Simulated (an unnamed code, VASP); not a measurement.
## BiAs in two plane-wave programs

Wanted: the spread between two codes on one cell, functional and k mesh. The cell is taken from a series of runs on this material, whose earlier steps may have relaxed, scaled, displaced or heated it; both programs get it as it stands.

Program: the unnamed code. Level of theory: plane waves, with VASP 6.6.1 beside it; HSE06. Results are calculated unless marked as measured.

## Step 1: The structure

The cell holds 2 atoms: 1 As and 1 Bi. Cell: a = 3.930 Å, b = 3.930 Å, c = 26.300 Å, α = 90.0°, β = 90.0°, γ = 120.0°. Vacuum lies along c.

## Step 2: VASP: single point, HSE06

With cell and atoms fixed, the geometry can't cause a difference; cores, projectors, grids and the points listed under the comparison can.

Lines of VASP's logs that name or quote its potential files are left out.

The run reads the wave functions of an earlier VASP run, which isn't shown here.

Contents of INCAR:

```
SYSTEM = BiAs
PREC = Accurate
ENCUT = 400
EDIFF = 1E-06
NELM = 100
ISMEAR = 0
SIGMA = 0.01
LREAL = .FALSE.
ALGO = Normal
LHFCALC = .TRUE.
AEXX = 0.25
GGA = PE
HFSCREEN = 0.208
LASPH = .TRUE.
NBANDS = 16
PRECFOCK = Fast
LORBIT = 11
LWAVE = .FALSE.
LCHARG = .FALSE.
NCORE = 8
ISIF = 2
LDIPOL = .TRUE.
IDIPOL = 3
DIPOL = 0.5 0.5 0.5
LVHAR = .TRUE.
```

Contents of POSCAR:

```
BiAs
1.0
    3.9304314177      0.0000000000      0.0000000000
   -1.9652157088      3.4038534556      0.0000000000
    0.0000000000      0.0000000000     26.3000000000
As Bi
1 1
Direct
    0.3333333333      0.6666666667      0.4706278333
    0.6666666667      0.3333333333      0.5293721667
```

Contents of KPOINTS:

```
Automatic mesh
0
Gamma
3 3 1
0 0 0
```

Potentials, in the order of the species: As and Bi_d (PBE family, release 64).

The run is started by

```bash
$ mpirun -np 8 vasp_std
```

Numbers of over 12 decimals in the logs are rounded to 6 here.

What it wrote:

```text
[banner, memory and clock lines left out]
running    8 mpi-ranks, on    1 nodes
 distrk:  each k-point on    8 cores,    1 groups
 distr:  one band on    8 cores,    1 groups

 POSCAR found type information on POSCAR AsBi
 POSCAR found :  2 types and       2 ions
|                                                                             |
|           W    W    AA    RRRRR   N    N  II  N    N   GGGG   !!!           |
|           W    W   A  A   R    R  NN   N  II  NN   N  G    G  !!!           |
|           W    W  A    A  R    R  N N  N  II  N N  N  G       !!!           |
|           W WW W  AAAAAA  RRRRR   N  N N  II  N  N N  G  GGG   !            |
|           WW  WW  A    A  R   R   N   NN  II  N   NN  G    G                |
|           W    W  A    A  R    R  N    N  II  N    N   GGGG   !!!           |
|                                                                             |
|     For optimal performance we recommend to set                             |
|       NCORE = 2 up to number-of-cores-per-socket                            |
|     NCORE specifies how many cores store one orbital (NPAR=cpu/NCORE).      |
|     This setting can greatly improve the performance of VASP for DFT.       |
|     The default, NCORE=1 might be grossly inefficient on modern             |
|     multi-core architectures or massively parallel machines. Do your        |
|     Unfortunately you need to use the default for GW and RPA                |
|     calculations (for HF NCORE is supported but not extensively tested      |
|     yet).                                                                   |
|                                                                             |

 LDA part: xc-table for (Slater+PW92), standard interpolation
 found WAVECAR, reading the header
 POSCAR, INCAR and KPOINTS ok, starting setup
 FFT: planning ... GRIDC
 FFT: planning ... GRID_SOFT
 FFT: planning ... GRID
 reading WAVECAR
 the WAVECAR file was read successfully
 initial charge from wavefunction
 entering main loop
       N       E                     dE             d eps       ncg     rms          rms(c)
DAV:   1    -0.961091909942E+01   -0.96109E+01   -0.57441E-01    96   0.685E+00    0.182E+00
DAV:   2    -0.961532315742E+01   -0.44041E-02   -0.30250E-02   128   0.925E-01    0.125E+00
DAV:   3    -0.961539773816E+01   -0.74581E-04   -0.55220E-03   128   0.302E-01    0.666E-01
DAV:   4    -0.961525097685E+01    0.14676E-03   -0.41447E-04   128   0.148E-01    0.375E-01
DAV:   5    -0.961520532032E+01    0.45657E-04   -0.28026E-04   136   0.852E-02    0.211E-01
DAV:   6    -0.961520383775E+01    0.14826E-05   -0.51735E-05   120   0.359E-02    0.119E-01
DAV:   7    -0.961519047055E+01    0.13367E-04   -0.13820E-05   120   0.233E-02    0.684E-02
DAV:   8    -0.961518762222E+01    0.28483E-05   -0.10586E-05   120   0.126E-02    0.371E-02
DAV:   9    -0.961518893421E+01   -0.13120E-05   -0.12340E-06   104   0.824E-03    0.211E-02
DAV:  10    -0.961519152186E+01   -0.25877E-05   -0.60742E-07   112   0.507E-03    0.121E-02
DAV:  11    -0.961519415742E+01   -0.26356E-05   -0.43816E-07    96   0.389E-03    0.699E-03
DAV:  12    -0.961519704965E+01   -0.28922E-05   -0.38731E-07   104   0.282E-03    0.431E-03
DAV:  13    -0.961520047753E+01   -0.34279E-05   -0.33520E-07    96   0.232E-03    0.284E-03
DAV:  14    -0.961520360364E+01   -0.31261E-05   -0.24882E-07    80   0.194E-03    0.213E-03
[...]
DAV:  26    -0.961523050141E+01   -0.15189E-05   -0.60230E-08    80   0.603E-04    0.963E-04
DAV:  27    -0.961523185641E+01   -0.13550E-05   -0.53863E-08    80   0.569E-04    0.925E-04
DAV:  28    -0.961523308171E+01   -0.12253E-05   -0.47257E-08    80   0.529E-04    0.890E-04
DAV:  29    -0.961523438815E+01   -0.13064E-05   -0.45498E-08    80   0.518E-04    0.856E-04
DAV:  30    -0.961523551513E+01   -0.11270E-05   -0.39750E-08    80   0.478E-04    0.823E-04
DAV:  31    -0.961523658478E+01   -0.10697E-05   -0.35738E-08    80   0.458E-04    0.793E-04
DAV:  32    -0.961523773281E+01   -0.11480E-05   -0.34872E-08    80   0.444E-04    0.764E-04
DAV:  33    -0.961523871758E+01   -0.98477E-06   -0.30356E-08    88   0.417E-04
   1 F= -.96152387E+01 E0= -.96152387E+01  d E =-.737185E-73
```

Parts of OUTCAR (step 2):

```text
ion  position               nearest neighbor table
   1  0.333  0.667  0.471-   2 2.75   2 2.75   2 2.75
   2  0.667  0.333  0.529-   1 2.75   1 2.75   1 2.75

  LATTYP: Found a hexagonal cell.
 ALAT       =     3.9304314177
 C/A-ratio  =     6.6913774100

 Subroutine GETGRP returns: Found  6 space group operations
 (whereof  6 operations were pure point group operations)

The static configuration has the point symmetry C_3v.

 Found      3 irreducible k-points:

   k-points           NKPTS =      3   k-points in BZ     NKDIM =      9   number of bands    NBANDS=     16

   dimension x,y,z NGX =    28 NGY =   28 NGZ =  180
   dimension x,y,z NGXF=    56 NGYF=   56 NGZF=  360

   ENCUT  =  400.0 eV  29.40 Ry    5.42 a.u.   6.41  6.41 42.89*2*pi/ulx,y,z

   NELECT =      20.0000    total number of electrons

 k-points in reciprocal lattice and weights: Automatic mesh
   0.00000000  0.00000000  0.00000000       0.111
   0.33333333  0.00000000  0.00000000       0.667
   0.33333333  0.33333333  0.00000000       0.222

  exchange ACFDT corr.  =         0.00000000  see jH, gK, PRB 81, 115126

 dipolmoment           0.000000      0.000000     -0.082532 electrons x Angstroem

 average (electrostatic) potential at core
       1 -53.3327       2-107.3938

 E-fermi :  -3.2031

 k-point     1 :       0.0000    0.0000    0.0000
  band No.  band energies     occupation
    ...
      6     -17.4703      2.00000
      7     -11.6263      2.00000
      8      -3.9966      2.00000
      9      -3.3303      2.00000
     10      -3.3303      2.00000
     11      -1.4896      0.00000
     12       0.7178      0.00000
     13       0.7178      0.00000
     14       0.9208      0.00000
     15       1.5041      0.00000
    ...

 k-point     2 :       0.3333    0.0000    0.0000
  band No.  band energies     occupation
    ...
      6     -16.1253      2.00000
      7     -12.3311      2.00000
      8      -6.8272      2.00000
      9      -4.7530      2.00000
     10      -4.3472      2.00000
     11      -1.4615      0.00000
     12       0.6431      0.00000
     13       1.4543      0.00000
     14       2.2361      0.00000
     15       2.8835      0.00000
    ...

 k-point     3 :       0.3333    0.3333    0.0000
  band No.  band energies     occupation
    ...
      6     -14.2413      2.00000
      7     -14.0396      2.00000
      8      -7.3600      2.00000
      9      -5.5681      2.00000
     10      -5.3967      2.00000
     11      -1.0858      0.00000
     12       0.8574      0.00000
     13       1.4940      0.00000
     14       4.1417      0.00000
     15       4.7997      0.00000
    ...

  Total        1.3677716      1.3677716     -0.5390245      0.0000000      0.0000000      0.0000000
  in kB        6.2281254      6.2281254     -2.4544391      0.0000000      0.0000000      0.0000000
  external PRESSURE =       3.3339373 kB  Pullay stress =       0.0000000 kB

  energy-cutoff  :      400.00
  volume of cell :      351.86
      direct lattice vectors                 reciprocal lattice vectors
     3.930431418  0.000000000  0.000000000     0.254424997  0.146892340  0.000000000
    -1.965215709  3.403853456  0.000000000     0.000000000  0.293784681  0.000000000
     0.000000000  0.000000000 26.300000000     0.000000000  0.000000000  0.038022814

 POSITION                                       TOTAL-FORCE (eV/Angst)
 -----------------------------------------------------------------------------------
     -0.00000      2.26924     12.37751         0.000000      0.000000      0.330949
      1.96522      1.13462     13.92249        -0.000000     -0.000000     -0.330949
 -----------------------------------------------------------------------------------
    total drift:                               -0.000001      0.000000     -0.000715

  FREE ENERGIE OF THE ION-ELECTRON SYSTEM (eV)
  ---------------------------------------------------
  free  energy   TOTEN  =        -9.6152387176 eV

  energy  without entropy=       -9.6152387176  energy(sigma->0) =       -9.61523872

 vacuum level on the upper side and lower side of the slab         1.051         2.165

 total charge
# of ion       s       p       d       tot
------------------------------------------
    1        1.312   1.426   0.028   2.766
    2        1.547   1.437   9.925  12.908
--------------------------------------------------
tot          2.859   2.864   9.952  15.674
```

(Part 1 of 2 ends here.)

[Lines on the potential files, build, host, timing and source positions are cut from VASP's logs without a mark.]

[Logs are printed without paths, hosts, clocks, repeated set-up lines and the standing remarks that a program may print on its own settings, such as how far it seeks lower states.]

[Hosts, paths, dates, database ids (printed as entryN), source tags and the programs' standing remarks are cut or masked in the printed files.]

[VASP runs that did not converge can be left out without a line of their own.]
